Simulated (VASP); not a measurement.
Computed with HSE06 screened hybrid, VASP's PBE PAW potentials (set 64) (plane waves; VASP).

VASP input:

File POSCAR:
```
Al35N36
9.3865350
  0.5000000167  -0.8660254309   0.0000000000
  0.5000000167   0.8660254309   0.0000000000
  0.0000000000   0.0000000000   1.0674016147
Al N
35 36
direct
  0.2219902913   0.1107273286   0.2480944895
  0.1104212328   0.2208313367   0.9986012902
  0.2218193148   0.1100100383   0.7510371148
  0.1128037860   0.2176636253   0.5034653815
  0.2214786478   0.4445474843   0.2452448254
  0.1102612988   0.5559150953   0.9987409288
  0.2170145008   0.4417742515   0.7506412811
  0.1106298697   0.5589706365   0.5024968753
  0.2216717926   0.7777340945   0.2479398459
  0.1107974016   0.8886091994   0.0001136023
  0.2216823486   0.7777379463   0.7506985841
  0.1111390614   0.8882469274   0.4991208921
  0.5552049819   0.1110695115   0.2476557804
  0.4436369520   0.2207144468   0.9986142835
  0.5555846764   0.1109471656   0.7502161630
  0.4400239051   0.2182462172   0.5024777046
  0.5552802713   0.4442014914   0.2449639611
  0.4444159269   0.5551391894   0.9972778410
  0.5579030496   0.4415122885   0.7503793080
  0.5549819970   0.7780994691   0.2451509901
  0.4434465345   0.8891429792   0.9987435073
  0.5576343890   0.7824233566   0.7507228494
  0.4404834064   0.8887822566   0.5024590965
  0.8883233461   0.1111556923   0.2467811191
  0.7773817200   0.2220599130   0.9995538219
  0.8883260448   0.1110721965   0.7506493918
  0.7769922157   0.2223634950   0.4999943940
  0.8883699538   0.4442570374   0.2476246109
  0.7787515183   0.5558393914   0.9985842870
  0.8884462492   0.4437770092   0.7502145502
  0.7811710787   0.5593398551   0.5024519275
  0.8887090501   0.7774727657   0.2480917556
  0.7787079270   0.8890588369   0.9985725835
  0.8894243767   0.7776102384   0.7510169558
  0.7817804678   0.8866490034   0.5034437509
  0.2215965635   0.1096792561   0.4411641037
  0.1105823312   0.2211057779   0.1900492659
  0.2216225572   0.1102601420   0.9416772186
  0.1104914706   0.2208046256   0.6925693677
  0.1909474317   0.4277904399   0.4337778385
  0.1104436747   0.5561362221   0.1900670938
  0.2206642434   0.4435364609   0.9429064406
  0.1105387893   0.5557883260   0.6920844467
  0.2220841487   0.7773620803   0.4410539959
  0.1106693886   0.8887490195   0.1917434460
  0.2216505603   0.7777572455   0.9414900739
  0.1109066534   0.8885053037   0.6913580352
  0.5555332473   0.1118083442   0.4406527354
  0.4433703048   0.2212731088   0.1897936205
  0.5554792307   0.1107979704   0.9412499471
  0.4434411098   0.2209080645   0.6921210750
  0.5692313383   0.4302077631   0.4330942703
  0.4441443880   0.5553714856   0.1907524518
  0.5559828997   0.4434327938   0.9425960436
  0.4442391337   0.5551860748   0.7190664188
  0.5716723426   0.8084954101   0.4336507540
  0.4432570439   0.8889914522   0.1900541612
  0.5559555911   0.7788854036   0.9429527798
  0.4436714608   0.8888531867   0.6920905878
  0.8881100160   0.1113325595   0.4399386131
  0.7773761404   0.2221347743   0.1914254448
  0.8884686018   0.1110264166   0.9416771930
  0.7775082361   0.2218505435   0.6912096794
  0.8875836305   0.4438470435   0.4406170431
  0.7782371374   0.5561328165   0.1897676469
  0.8886101531   0.4439245851   0.9412645907
  0.7785304126   0.5559672275   0.6921228831
  0.8896761935   0.7777919404   0.4411728018
  0.7784260489   0.8888965276   0.1900006190
  0.8892035347   0.7778265523   0.9416423754
  0.7785944074   0.8889452855   0.6925611935
```

KPOINTS:
```
Automatic mesh
0
Gamma
1 1 1
0 0 0
```

### INCAR
```
SYSTEM = Al35N36
PREC = Normal; ENCUT = 400; LREAL = Auto
LASPH = T; ISYM = 0; NELECT = 283.0
EDIFF = 1E-5; NELM = 50; NELMIN = 4
ALGO = Normal
ISMEAR = 0; SIGMA = 0.05
GGA = PE; LHFCALC = T; AEXX = 0.25
HFSCREEN = 0.2; PRECFOCK = Fast
ISPIN = 2; MAGMOM = 71*0.0141; NUPDOWN = 1
ISIF = 0
LWAVE = F; LCHARG = F; LORBIT = 10
```

POTCAR, in this order: Al N (PBE.64 set). Program: vasp_gam. Read from the step before: WAVECAR.

The run wrote:

OUTCAR:
```
 ion  position               nearest neighbor table
   1  0.222  0.111  0.248-  45 1.89  49 1.89  37 1.89  36 1.93  10 3.07  14 3.08   2 3.08  12 3.10
                             4 3.10  16 3.10   9 3.12  13 3.13  32 3.13  17 3.13  24 3.13   5 3.14
   2  0.110  0.221  0.999-  38 1.89  62 1.89  42 1.89  37 1.92   7 3.07   5 3.07   3 3.07  26 3.07
                            24 3.07   1 3.08  33 3.11  10 3.12  14 3.13  25 3.13  18 3.14   6 3.15
   3  0.222  0.110  0.751-  51 1.90  47 1.90  39 1.90  38 1.91   4 3.04  16 3.06  14 3.07   2 3.07
                            10 3.08  12 3.10  11 3.12  34 3.12  15 3.13  19 3.13  26 3.14   7 3.14
   4  0.113  0.218  0.503-  40 1.86  36 1.87  39 1.90  60 1.94   3 3.04  16 3.07   7 3.08  26 3.08
                            12 3.08   1 3.10  35 3.11  24 3.15  27 3.17   5 3.18   8 3.21
   5  0.221  0.445  0.245-  53 1.89  41 1.89  37 1.90  40 1.91   6 3.06   2 3.07  18 3.08  28 3.13
                             9 3.13  24 3.13  20 3.13  17 3.13   1 3.14   8 3.16   4 3.18
   6  0.110  0.556  0.999-  66 1.89  46 1.89  42 1.90  41 1.92   5 3.06   7 3.07  11 3.07  30 3.07
                            28 3.08   9 3.08  29 3.11  10 3.12  21 3.13  25 3.13  18 3.14   2 3.15
   7  0.217  0.442  0.751-  55 1.87  43 1.89  39 1.89  42 1.93   2 3.07   6 3.07   4 3.08   8 3.08
                            18 3.09  30 3.09  26 3.09  11 3.13   3 3.14  22 3.20  19 3.20
   8  0.111  0.559  0.502-  40 1.87  44 1.88  43 1.90  64 1.92  11 3.06  30 3.07   7 3.08  12 3.09
                            31 3.09  23 3.10   9 3.11  28 3.13  27 3.15   5 3.16   4 3.21
   9  0.222  0.778  0.248-  45 1.89  57 1.89  41 1.89  44 1.93  10 3.07  21 3.08   6 3.08  12 3.09
                            23 3.11   8 3.11  32 3.12   1 3.12   5 3.13  20 3.13  28 3.13  13 3.13
  10  0.111  0.889  0.000-  70 1.89  38 1.89  46 1.90  45 1.92   9 3.07  32 3.07   1 3.07   3 3.08
                            34 3.08  11 3.08  33 3.12  21 3.12  29 3.12   2 3.12   6 3.12  14 3.12
  11  0.222  0.778  0.751-  47 1.90  43 1.90  59 1.90  46 1.91   8 3.06  23 3.06  21 3.07   6 3.07
                            10 3.08  12 3.10  34 3.12   3 3.12  15 3.13  30 3.13  22 3.13   7 3.13
  12  0.111  0.888  0.499-  36 1.89  68 1.89  44 1.89  47 1.93  35 3.08   4 3.08   8 3.09  23 3.09
                             9 3.09  31 3.09  16 3.09  11 3.10  32 3.10   1 3.10  34 3.10   3 3.10
  13  0.555  0.111  0.248-  61 1.89  57 1.90  49 1.90  48 1.93  25 3.07  14 3.08  21 3.08  27 3.11
                            20 3.12   1 3.13  24 3.13  17 3.13  28 3.13  23 3.13  16 3.13   9 3.13
  14  0.444  0.221  0.999-  50 1.89  38 1.89  54 1.90  49 1.92  17 3.06   3 3.07  19 3.07  15 3.07
                            13 3.08   1 3.08  21 3.11  10 3.12  25 3.13   2 3.13  18 3.14  29 3.15
  15  0.556  0.111  0.750-  51 1.90  59 1.90  63 1.90  50 1.91  23 3.07  14 3.07  16 3.07  21 3.07
                            25 3.08  27 3.09  19 3.09  22 3.09  26 3.12  30 3.12   3 3.13  11 3.13
  16  0.440  0.218  0.502-  52 1.87  36 1.88  51 1.90  48 1.91   3 3.06   4 3.07  15 3.07  19 3.08
                            12 3.09  23 3.09   1 3.10  13 3.13  27 3.14  17 3.17  31 3.20
  17  0.555  0.444  0.245-  53 1.89  49 1.89  65 1.89  52 1.90  14 3.06  29 3.06  18 3.07  28 3.13
                            13 3.13  32 3.13   1 3.13   5 3.13  20 3.14  31 3.17  16 3.17
  18  0.444  0.555  0.997-  54 1.90  58 1.90  42 1.90  53 1.94  17 3.07  20 3.07   5 3.08  22 3.08
                             7 3.09  19 3.09  29 3.13  14 3.14  33 3.14   2 3.14  21 3.14   6 3.14
  19  0.558  0.442  0.750-  55 1.87  51 1.89  67 1.89  54 1.93  14 3.07  29 3.07  16 3.08  31 3.08
                            18 3.09  15 3.09  30 3.09   3 3.13  34 3.13   7 3.20  22 3.20
  20  0.555  0.778  0.245-  53 1.89  57 1.89  69 1.90  56 1.90  21 3.06  33 3.07  18 3.07  13 3.12
                             9 3.13  24 3.13   5 3.13  17 3.14  32 3.14  23 3.16  35 3.18
  21  0.443  0.889  0.999-  50 1.89  46 1.89  58 1.90  57 1.92  20 3.06  22 3.07  11 3.07  15 3.07
                            13 3.08   9 3.08  14 3.11  10 3.12   6 3.13  25 3.13  18 3.14  33 3.15
  22  0.558  0.782  0.751-  55 1.87  59 1.89  71 1.89  58 1.93  33 3.07  21 3.07  35 3.08  23 3.08
                            18 3.08  15 3.09  26 3.09  11 3.13  34 3.14   7 3.20  19 3.20
  23  0.440  0.889  0.502-  56 1.87  44 1.88  59 1.90  48 1.92  11 3.06  15 3.07  22 3.08  12 3.09
                            16 3.09   8 3.10   9 3.11  13 3.13  27 3.15  20 3.16  35 3.21
  24  0.888  0.111  0.247-  61 1.89  37 1.89  69 1.89  60 1.94  25 3.06   2 3.07  33 3.07  27 3.12
                            13 3.13  28 3.13  20 3.13   5 3.13  32 3.13   1 3.13  35 3.15   4 3.15
  25  0.777  0.222  1.000-  66 1.90  50 1.90  62 1.90  61 1.92  24 3.06  28 3.07  13 3.07  26 3.08
                            30 3.08  15 3.08  14 3.13  29 3.13   6 3.13  21 3.13   2 3.13  33 3.13
  26  0.888  0.111  0.751-  71 1.90  63 1.90  39 1.90  62 1.91  33 3.07   2 3.07  35 3.08   4 3.08
                            25 3.08  22 3.09   7 3.09  27 3.10  30 3.12  15 3.12  34 3.14   3 3.14
  27  0.777  0.222  0.500-  48 1.90  64 1.90  60 1.90  63 1.92  15 3.09  30 3.09  26 3.10  13 3.11
                            28 3.11  24 3.12  31 3.14  16 3.14  23 3.15   8 3.15  35 3.17   4 3.17
  28  0.888  0.444  0.248-  61 1.89  41 1.90  65 1.90  64 1.93  25 3.07  29 3.08   6 3.08  27 3.11
                             5 3.13  32 3.13  17 3.13  24 3.13  13 3.13  31 3.13   8 3.13   9 3.13
  29  0.779  0.556  0.999-  66 1.89  70 1.89  54 1.90  65 1.92  17 3.06  34 3.07  19 3.07  30 3.07
                            28 3.08  32 3.08   6 3.11  10 3.12  25 3.13  33 3.13  18 3.13  14 3.15
  30  0.888  0.444  0.750-  67 1.90  43 1.90  63 1.90  66 1.91   8 3.07  29 3.07  31 3.07   6 3.07
                            25 3.08  27 3.09  19 3.09   7 3.09  26 3.12  15 3.12  34 3.13  11 3.13
  31  0.781  0.559  0.502-  52 1.87  68 1.88  67 1.90  64 1.91  34 3.06  35 3.07  30 3.07  19 3.08
                            12 3.09   8 3.09  32 3.10  28 3.13  27 3.14  17 3.17  16 3.20
  32  0.889  0.777  0.248-  45 1.89  65 1.89  69 1.89  68 1.93  10 3.07  33 3.08  29 3.08  12 3.10
                            35 3.10  31 3.10   9 3.12  28 3.13   1 3.13  17 3.13  24 3.13  20 3.14
  33  0.779  0.889  0.999-  70 1.89  62 1.89  58 1.89  69 1.92  22 3.07  20 3.07  34 3.07  26 3.07
                            24 3.07  32 3.08   2 3.11  10 3.12  29 3.13  25 3.13  18 3.14  21 3.15
  34  0.889  0.778  0.751-  67 1.90  47 1.90  71 1.90  70 1.91  35 3.04  31 3.06  29 3.07  33 3.07
                            10 3.08  12 3.10  11 3.12   3 3.12  30 3.13  19 3.13  26 3.14  22 3.14
  35  0.782  0.887  0.503-  56 1.86  68 1.87  71 1.90  60 1.93  34 3.04  31 3.07  22 3.08  26 3.08
                            12 3.08  32 3.10   4 3.11  24 3.15  27 3.17  20 3.18  23 3.21
  36  0.222  0.110  0.441-   4 1.87  16 1.88  12 1.89   1 1.93
  37  0.111  0.221  0.190-  24 1.89   1 1.89   5 1.90   2 1.92
  38  0.222  0.110  0.942-   2 1.89  14 1.89  10 1.89   3 1.91
  39  0.110  0.221  0.693-   7 1.89   4 1.90  26 1.90   3 1.90
...
```

File OSZICAR:
```
       N       E                     dE             d eps       ncg     rms          rms(c)
DAV:   1    -0.623019378449E+03   -0.62302E+03   -0.17871E+01   846   0.858E+00    0.482E+01
DAV:   2    -0.623178093231E+03   -0.15871E+00   -0.77871E-01   828   0.235E+00    0.333E+01
DAV:   3    -0.623181752999E+03   -0.36598E-02   -0.24934E-01   801   0.126E+00    0.214E+01
DAV:   4    -0.623174640628E+03    0.71124E-02   -0.29138E-02   810   0.495E-01    0.127E+01
DAV:   5    -0.623172101340E+03    0.25393E-02   -0.24620E-02   819   0.340E-01    0.746E+00
DAV:   6    -0.623171901428E+03    0.19991E-03   -0.66558E-03   855   0.193E-01    0.441E+00
DAV:   7    -0.623172634847E+03   -0.73342E-03   -0.64716E-03   837   0.184E-01    0.256E+00
DAV:   8    -0.623174613109E+03   -0.19783E-02   -0.87712E-03   909   0.144E-01    0.147E+00
DAV:   9    -0.623180180896E+03   -0.55678E-02   -0.27405E-02   963   0.148E-01    0.891E-01
DAV:  10    -0.623203034695E+03   -0.22854E-01   -0.11760E-01   972   0.242E-01    0.894E-01
DAV:  11    -0.623296716969E+03   -0.93682E-01   -0.46932E-01   990   0.484E-01    0.143E+00
DAV:  12    -0.623559095146E+03   -0.26238E+00   -0.11028E+00   999   0.934E-01    0.173E+00
DAV:  13    -0.623858131544E+03   -0.29904E+00   -0.62787E-01   990   0.130E+00    0.119E+00
DAV:  14    -0.623973800002E+03   -0.11567E+00   -0.21063E-01   918   0.108E+00    0.763E-01
DAV:  15    -0.623997258550E+03   -0.23459E-01   -0.51411E-02   810   0.596E-01    0.519E-01
DAV:  16    -0.624000651340E+03   -0.33928E-02   -0.10087E-02   828   0.272E-01    0.363E-01
DAV:  17    -0.624000882961E+03   -0.23162E-03   -0.26565E-03   810   0.138E-01    0.240E-01
DAV:  18    -0.624000827919E+03    0.55042E-04   -0.10400E-03   828   0.843E-02    0.156E-01
DAV:  19    -0.624000764305E+03    0.63614E-04   -0.41187E-04   846   0.543E-02    0.102E-01
DAV:  20    -0.624000726748E+03    0.37557E-04   -0.17784E-04   882   0.353E-02    0.664E-02
DAV:  21    -0.624000707909E+03    0.18839E-04   -0.64744E-05   819   0.212E-02    0.424E-02
DAV:  22    -0.624000699316E+03    0.85929E-05   -0.22799E-05   666   0.128E-02
   1 F= -.62400070E+03 E0= -.62400070E+03  d E =-.903817E-14  mag=     1.0000
```

File OUTCAR:
```
------------------------ aborting loop because EDIFF is reached ----------------------------------------
  volume of cell :      764.49
      direct lattice vectors                 reciprocal lattice vectors
     4.693267657 -8.128978018  0.000000000     0.106535582 -0.061508347  0.000000000
     4.693267657  8.128978018  0.000000000     0.106535582  0.061508347  0.000000000
     0.000000000  0.000000000 10.019202616     0.000000000  0.000000000  0.099808342
  FREE ENERGIE OF THE ION-ELECTRON SYSTEM (eV)
  ---------------------------------------------------
  free  energy   TOTEN  =      -624.0006993158 eV

  energy  without entropy=     -624.0006993158  energy(sigma->0) =     -624.00069932

  exchange ACFDT corr.  =         0.00000000  see jH, gK, PRB 81, 115126

 total charge

# of ion       s       p       d       tot
------------------------------------------
    1        0.408   0.443   0.000   0.851
    2        0.410   0.447   0.000   0.857
    3        0.410   0.446   0.000   0.856
    4        0.416   0.455   0.000   0.872
    5        0.410   0.447   0.000   0.857
    6        0.410   0.446   0.000   0.856
    7        0.412   0.452   0.000   0.864
    8        0.416   0.454   0.000   0.870
    9        0.409   0.443   0.000   0.852
   10        0.410   0.445   0.000   0.854
   11        0.410   0.445   0.000   0.855
   12        0.411   0.444   0.000   0.855
   13        0.408   0.441   0.000   0.849
   14        0.410   0.447   0.000   0.857
   15        0.410   0.444   0.000   0.854
   16        0.416   0.455   0.000   0.872
   17        0.411   0.449   0.000   0.859
   18        0.405   0.439   0.000   0.845
   19        0.412   0.452   0.000   0.864
   20        0.410   0.447   0.000   0.857
   21        0.410   0.447   0.000   0.857
   22        0.412   0.452   0.000   0.864
   23        0.416   0.454   0.000   0.870
   24        0.409   0.442   0.000   0.851
   25        0.409   0.443   0.000   0.852
   26        0.409   0.444   0.000   0.853
   27        0.409   0.441   0.000   0.850
   28        0.408   0.441   0.000   0.850
   29        0.410   0.447   0.000   0.857
   30        0.410   0.444   0.000   0.854
   31        0.417   0.455   0.000   0.872
   32        0.408   0.443   0.000   0.851
   33        0.410   0.447   0.000   0.857
   34        0.410   0.446   0.000   0.856
   35        0.417   0.455   0.000   0.872
   36        1.231   2.591   0.000   3.822
   37        1.230   2.584   0.000   3.814
   38        1.230   2.589   0.000   3.819
   39        1.230   2.592   0.000   3.822
   40        1.278   2.404   0.000   3.682
   41        1.230   2.587   0.000   3.817
   42        1.231   2.580   0.000   3.811
   43        1.230   2.591   0.000   3.821
   44        1.231   2.587   0.000   3.818
   45        1.230   2.588   0.000   3.819
   46        1.230   2.589   0.000   3.819
   47        1.230   2.580   0.000   3.810
   48        1.234   2.561   0.000   3.795
   49        1.230   2.587   0.000   3.817
   50        1.230   2.588   0.000   3.818
   51        1.230   2.592   0.000   3.822
   52        1.275   2.411   0.000   3.686
   53        1.228   2.582   0.000   3.810
   54        1.231   2.581   0.000   3.812
   55        1.273   2.426   0.000   3.699
   56        1.276   2.412   0.000   3.687
   57        1.230   2.587   0.000   3.817
   58        1.231   2.580   0.000   3.811
   59        1.230   2.591   0.000   3.821
   60        1.236   2.539   0.000   3.775
   61        1.230   2.588   0.000   3.818
   62        1.230   2.587   0.000   3.818
   63        1.230   2.582   0.000   3.812
   64        1.235   2.557   0.000   3.792
   65        1.230   2.587   0.000   3.817
   66        1.230   2.588   0.000   3.818
   67        1.230   2.592   0.000   3.822
   68        1.231   2.591   0.000   3.822
   69        1.230   2.585   0.000   3.815
   70        1.230   2.589   0.000   3.820
   71        1.230   2.591   0.000   3.821
--------------------------------------------------
tot         58.862 107.977   0.000 166.839

 magnetization (x)

# of ion       s       p       d       tot
------------------------------------------
    1        0.001   0.001   0.000   0.002
    2        0.001   0.001   0.000   0.002
    3        0.001   0.000   0.000   0.002
    4        0.005   0.007   0.000   0.012
    5        0.003   0.005   0.000   0.008
    6        0.001   0.001   0.000   0.002
    7       -0.003  -0.005   0.000  -0.007
    8        0.005   0.007   0.000   0.011
    9        0.001   0.001   0.000   0.002
   10        0.001   0.001   0.000   0.002
   11        0.001   0.001   0.000   0.002
   12        0.001   0.001   0.000   0.002
   13        0.001   0.001   0.000   0.002
   14        0.001   0.001   0.000   0.003
...
```
(Selected blocks of OUTCAR.)

OUTCAR:
```
 val. band max:        4.7493693443   @ k =   0.0000   0.0000   0.0000

 cond. band min:       5.2606968389   @ k =   0.0000   0.0000   0.0000


 Fermi energy:         4.8407575225

 spin component 1

 k-point     1 :       0.0000    0.0000    0.0000
  band No.  band energies     occupation
      1     -11.8057      1.00000
      2     -11.0973      1.00000
      3     -10.8391      1.00000
      4     -10.8297      1.00000
      5     -10.6938      1.00000
      6     -10.4846      1.00000
      7     -10.4573      1.00000
      8     -10.4442      1.00000
      9     -10.4112      1.00000
     10     -10.1114      1.00000
     11     -10.1045      1.00000
     12      -9.8965      1.00000
     13      -9.7674      1.00000
     14      -9.7613      1.00000
     15      -9.7571      1.00000
     16      -9.7542      1.00000
     17      -9.7498      1.00000
     18      -9.7437      1.00000
     19      -9.7274      1.00000
     20      -9.6975      1.00000
     21      -9.5490      1.00000
     22      -9.5154      1.00000
     23      -9.3071      1.00000
     24      -9.2877      1.00000
     25      -9.2624      1.00000
     26      -9.1079      1.00000
     27      -9.0716      1.00000
     28      -9.0688      1.00000
     29      -9.0202      1.00000
     30      -8.9895      1.00000
     31      -8.9861      1.00000
     32      -8.9602      1.00000
     33      -8.9377      1.00000
     34      -8.9226      1.00000
     35      -8.8990      1.00000
     36      -8.7024      1.00000
     37      -1.4688      1.00000
     38      -0.5260      1.00000
     39      -0.4328      1.00000
     40      -0.4191      1.00000
     41      -0.3584      1.00000
     42      -0.3412      1.00000
     43      -0.3322      1.00000
     44      -0.3083      1.00000
     45      -0.2800      1.00000
     46      -0.2791      1.00000
     47      -0.2700      1.00000
     48      -0.2608      1.00000
     49      -0.2470      1.00000
...
```

The total moment was held at 1 μB (NUPDOWN = 1). Of the four N atoms around the vacancy, three carry about +0.52 μB and one −0.51 μB. This spin state was imposed, so it need not be the ground state: one with a higher total moment may lie lower. Most of the other N atoms carry about −0.02 to −0.03 μB each: one hole is spread over the cell's valence band instead of sitting at the vacancy, so this is not a truly localised +2 state. The "cond. band min" in the log is an empty hole level, not AlN's conduction band. The cell is charged, with a uniform compensating background. The supercell is sampled at Γ alone, which is coarse: total energies, pressure and levels can be off, energies of defects by several tenths of an eV.

The cell is a supercell with a defect, built from AlN (wurtzite): vac_Al, charge +2. The cell's shape comes from a PBE relaxation.
